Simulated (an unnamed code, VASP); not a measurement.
# Cross-check of Mo (Mo wire along [111], 4 atoms a period) between VASP and the unnamed code, part 2 of 2

Wanted: the spread between two codes on one cell, functional and k mesh. Of the first pair: The structure shown is the start of the unnamed-code relaxation below; VASP solves that cell, so the two are compared at the walk's first step.

VASP 6.6.1 and the unnamed code.

So far: The structure; the unnamed code: relaxation, PBE; VASP: single point, PBE, start cell, pair 1.

## 3. VASP: single point, PBE, start cell, pair 1 (continued)

Level of this step: PBE; plane waves and PAW (Mo_sv) (VASP).

Numbers of over 12 decimals in the logs are rounded to 6 here.

From OUTCAR (step 3):

```text
ion  position               nearest neighbor table
   1  0.376  0.440  0.000-   4 2.74   2 2.74   3 2.74   4 3.16   2 3.16   3 3.16
   2  0.376  0.681  0.333-   1 2.74   4 2.74   1 3.16   4 3.16
   3  0.624  0.319  0.333-   4 2.74   1 2.74   4 3.16   1 3.16
   4  0.624  0.560  0.667-   1 2.74   3 2.74   2 2.74   1 3.16   3 3.16   2 3.16

  LATTYP: Found a simple orthorhombic cell.
 ALAT       =     2.7366400000
 B/A-ratio  =     3.3011283910
 C/A-ratio  =     3.8989417680

 Subroutine GETGRP returns: Found  2 space group operations
 (whereof  1 operations were pure point group operations)

The static configuration has the point symmetry C_1 .
 The point group associated with its full space group is S_2 .

 Found     16 irreducible k-points:

   k-points           NKPTS =     16   k-points in BZ     NKDIM =     16   number of bands    NBANDS=     34

   dimension x,y,z NGX =    60 NGY =   70 NGZ =   18
   dimension x,y,z NGXF=   120 NGYF=  140 NGZF=   36

   ENCUT  =  400.0 eV  29.40 Ry    5.42 a.u.  14.73 17.40  4.46*2*pi/ulx,y,z

   NELECT =      56.0000    total number of electrons

 k-points in reciprocal lattice and weights: Automatic mesh
   0.00000000  0.00000000  0.00000000       0.033
   0.00000000  0.00000000  0.03333333       0.067
   0.00000000  0.00000000  0.06666667       0.067
   0.00000000  0.00000000  0.10000000       0.067
   0.00000000  0.00000000  0.13333333       0.067
   0.00000000  0.00000000  0.16666667       0.067
   0.00000000  0.00000000  0.20000000       0.067
   0.00000000  0.00000000  0.23333333       0.067
   0.00000000  0.00000000  0.26666667       0.067
[...]
0.00000000  0.00000000  0.46666667       0.067
   0.00000000  0.00000000  0.50000000       0.033

 average (electrostatic) potential at core
       1 -81.6773       2 -81.4114       3 -81.4114       4 -81.6773

 E-fermi :   0.1680

 k-point     1 :       0.0000    0.0000    0.0000
  band No.  band energies     occupation
    ...
     24      -1.4479      2.00000
     25      -0.9100      2.00000
     26      -0.8562      2.00000
     27      -0.2497      1.99953
     28       0.1691      0.98844
     29       0.3045      0.12235
     30       0.6380      0.00017
     31       0.8215      0.00000
     32       0.9033      0.00000
     33       1.5420      0.00000
    ...

 k-point     2 :       0.0000    0.0000    0.0333
  band No.  band energies     occupation
    ...
     24      -1.4235      2.00000
     25      -0.9235      2.00000
     26      -0.8434      2.00000
     27      -0.2712      1.99969
     28       0.1299      1.36335
     29       0.3029      0.12612
     30       0.6354      0.00017
     31       0.7956      0.00001
     32       0.8673      0.00000
     33       1.5271      0.00000
    ...

 k-point     3 :       0.0000    0.0000    0.0667
  band No.  band energies     occupation
    ...
     24      -1.3500      2.00000
     25      -0.9523      2.00000
     26      -0.8219      2.00000
     27      -0.3382      1.99992
     28       0.0223      1.89698
     29       0.3010      0.13063
     30       0.6246      0.00022
     31       0.7131      0.00004
     32       0.7726      0.00001
     33       1.3934      0.00000
    ...

  Total       -9.5876467    -12.8210422    -14.2823371      2.9894304     -0.9106969     -1.5655322
  in kB      -58.2318285    -77.8702802    -86.7456463     18.1566970     -5.5312370     -9.5084651
  external PRESSURE =     -74.2825850 kB  Pullay stress =       0.0000000 kB

  energy-cutoff  :      400.00
  volume of cell :      263.79
      direct lattice vectors                 reciprocal lattice vectors
     9.034000000  0.000000000  0.000000000     0.110692938  0.000000000  0.000000000
     0.000000000 10.670000000  0.000000000     0.000000000  0.093720712  0.000000000
     0.000000000  0.000000000  2.736640000     0.000000000  0.000000000  0.365411600

 POSITION                                       TOTAL-FORCE (eV/Angst)
 -----------------------------------------------------------------------------------
      3.40000      4.68997      0.00000         2.467167      1.440126      0.682570
      3.40000      7.27010      0.91221         1.598576     -2.737559     -0.003862
      5.63446      3.39990      0.91221        -1.598576      2.737559      0.003862
      5.63446      5.98003      1.82443        -2.467167     -1.440126     -0.682570
 -----------------------------------------------------------------------------------
    total drift:                               -0.000000     -0.000001     -0.000000

  FREE ENERGIE OF THE ION-ELECTRON SYSTEM (eV)
  ---------------------------------------------------
  free  energy   TOTEN  =       -33.6823677849 eV

  energy  without entropy=      -33.6110855864  energy(sigma->0) =      -33.64672669

 total charge
# of ion       s       p       d       tot
------------------------------------------
    1        2.349   6.090   3.840  12.278
    2        2.359   6.034   3.905  12.298
    3        2.359   6.034   3.905  12.298
    4        2.349   6.090   3.840  12.278
--------------------------------------------------
tot          9.417  24.248  15.489  49.154

[... 3 further parts left out ...]
```

## 4. Comparison

Known differences besides the potentials themselves: the cutoff is 420 eV in the unnamed code and 400 eV in VASP. Total energies have different zeros and are not compared.

Forces (eV/Å; atoms numbered as in POSCAR):

| atom | unnamed code x, y, z | VASP x, y, z |
| --- | --- | --- |
| Mo1 | 2.484, 1.450, 0.684 | 2.467, 1.440, 0.683 |
| Mo2 | 1.607, -2.751, -0.004 | 1.599, -2.738, -0.004 |
| Mo3 | -1.607, 2.751, 0.004 | -1.599, 2.738, 0.004 |
| Mo4 | -2.484, -1.450, -0.684 | -2.467, -1.440, -0.683 |

The forces differ by 10 meV/Å r.m.s., which is 0.6 % of the r.m.s. force of 1.764 eV/Å (both taken over all components).

## 5. The unnamed code: relaxation, PBE

This run makes the geometry at which the two programs are then compared. The cell compared in this pair holds 263.23 Å³, against 263.79 Å³ for the pair before.

The structure compared here is the end of the unnamed-code relaxation.

This is the run of step 2 again, met here at its other cell.

## 6. VASP: single point, PBE, cell relaxed in part, pair 2

The same cell, functional, mesh and smearing now go to VASP, with its own data sets.

Contents of INCAR:

```
SYSTEM = Mo
PREC = Accurate
ENCUT = 500
EDIFF = 1E-06
NELM = 120
ISMEAR = -1
SIGMA = 0.05
LREAL = .FALSE.
ALGO = Normal
GGA = PE
NBANDS = 34
LASPH = .TRUE.
LORBIT = 11
LWAVE = .FALSE.
LCHARG = .FALSE.
ISIF = 2
GGA_COMPAT = .FALSE.
KPAR = 2
```

Contents of POSCAR:

```
Mo
1.0
    9.0340000000      0.0000000000      0.0000000000
    0.0000000000     10.6700000000      0.0000000000
    0.0000000000      0.0000000000      2.7308351625
Mo
4
Direct
    0.3806689169      0.4571011911      0.0491871384
    0.4152675000      0.6692181134      0.3322796381
    0.5847831340      0.3307818866      0.3343870286
    0.6193817171      0.5428988089      0.6174795282
```

Contents of KPOINTS:

```
Automatic mesh
0
Gamma
1 1 30
0 0 0
```

PAW data sets: Mo_sv (PBE family, release 64).

On the command line:

```bash
$ mpirun -np 2 vasp_std
```

What it wrote:

```text
[... set-up lines as in an earlier step ...]
 entering main loop
       N       E                     dE             d eps       ncg     rms          rms(c)
DAV:   1     0.499400490832E+03    0.49940E+03   -0.33947E+04  1536   0.136E+03
DAV:   2    -0.165653324020E+02   -0.51597E+03   -0.50705E+03  1320   0.391E+02
DAV:   3    -0.391866844455E+02   -0.22621E+02   -0.22061E+02  1434   0.661E+01
DAV:   4    -0.399749162360E+02   -0.78823E+00   -0.78024E+00  1488   0.944E+00
[...]
DAV:  17    -0.353063894644E+02   -0.54527E-04   -0.19299E-05   976   0.201E-02    0.362E-03
DAV:  18    -0.353063907037E+02   -0.12394E-05   -0.23654E-06   992   0.751E-03    0.104E-03
DAV:  19    -0.353063908932E+02   -0.18949E-06   -0.27244E-07   800   0.307E-03
   1 F= -.35306391E+02 E0= -.35286520E+02  d E =-.397418E-01
```

Parts of OUTCAR (step 6):

```text
  Total        0.2605844      0.3195096      0.2168315      0.0073369      0.0039516      0.0553204
  in kB        1.5860580      1.9447084      1.3197541      0.0446561      0.0240519      0.3367102
  external PRESSURE =       1.6168402 kB  Pullay stress =       0.0000000 kB

 POSITION                                       TOTAL-FORCE (eV/Angst)
 -----------------------------------------------------------------------------------
      3.43896      4.87727      0.13432        -0.087881     -0.039576     -0.043169
      3.75153      7.14056      0.90740        -0.021179      0.062881      0.000021
      5.28293      3.52944      0.91316         0.021179     -0.062881     -0.000021
      5.59549      5.79273      1.68623         0.087881      0.039576      0.043169
 -----------------------------------------------------------------------------------
    total drift:                                0.000049      0.000005      0.000015

  FREE ENERGIE OF THE ION-ELECTRON SYSTEM (eV)
  ---------------------------------------------------
  free  energy   TOTEN  =       -35.3063908932 eV

  energy  without entropy=      -35.2666490631  energy(sigma->0) =      -35.28651998

[... 1 part as in an earlier step ...]

[... 2 further parts left out ...]
[key lines of the parts left out:]
E-fermi :   0.2455
```

## 7. Side by side

What differs besides the data sets and the points named for the pairs above, as far as they apply: the cutoff is 420 eV in the unnamed code and 500 eV in VASP; the unnamed code's pressure holds a Pulay correction, VASP's none. Total energies have different zeros and are not compared.

The two programs side by side:

| quantity | unnamed code | VASP | difference |
| --- | --- | --- | --- |
| pressure (GPa) | 0.01 | 0.16 | -0.15 |

Forces (eV/Å; atoms numbered as in POSCAR):

| atom | unnamed code x, y, z | VASP x, y, z |
| --- | --- | --- |
| Mo1 | -0.013, -0.007, -0.016 | -0.088, -0.040, -0.043 |
| Mo2 | 0.016, -0.027, 0.000 | -0.021, 0.063, 0.000 |
| Mo3 | -0.016, 0.027, 0.000 | 0.021, -0.063, 0.000 |
| Mo4 | 0.013, 0.007, 0.016 | 0.088, 0.040, 0.043 |

The forces differ by 53 meV/Å r.m.s., where the r.m.s. force is 0.016 eV/Å in the unnamed code and 0.051 eV/Å in VASP: the atoms lie near their places of rest in the unnamed code, so a percentage would say little (all taken over all components).

## 8. What came out

```json
{
 "r.m.s. force difference (single point, PBE, start cell, pair 1)": "0.59 % of the r.m.s. force",
 "r.m.s. force difference (single point, PBE, cell relaxed in part, pair 2)": "53 meV/Å"
}
```

What this shows: The r.m.s. force difference is 53 meV/Å (single point, PBE, cell relaxed in part, pair 2), beyond the 12 meV/Å picked in this series as the mark of a large difference. What causes the difference of the single point, PBE, cell relaxed in part, pair 2 pair stays open here. How closely two codes agree says nothing of how well the functional describes the real material.

[Lines on the potential files, build, host, timing and source positions are cut from VASP's logs without a mark.]

[Logs are printed without paths, hosts, clocks, repeated set-up lines and the standing remarks that a program may print on its own settings, such as how far it seeks lower states.]

[Hosts, paths, dates, database ids (printed as entryN), source tags and the programs' standing remarks are cut or masked in the printed files.]

[VASP runs that did not converge can be left out without a line of their own.]
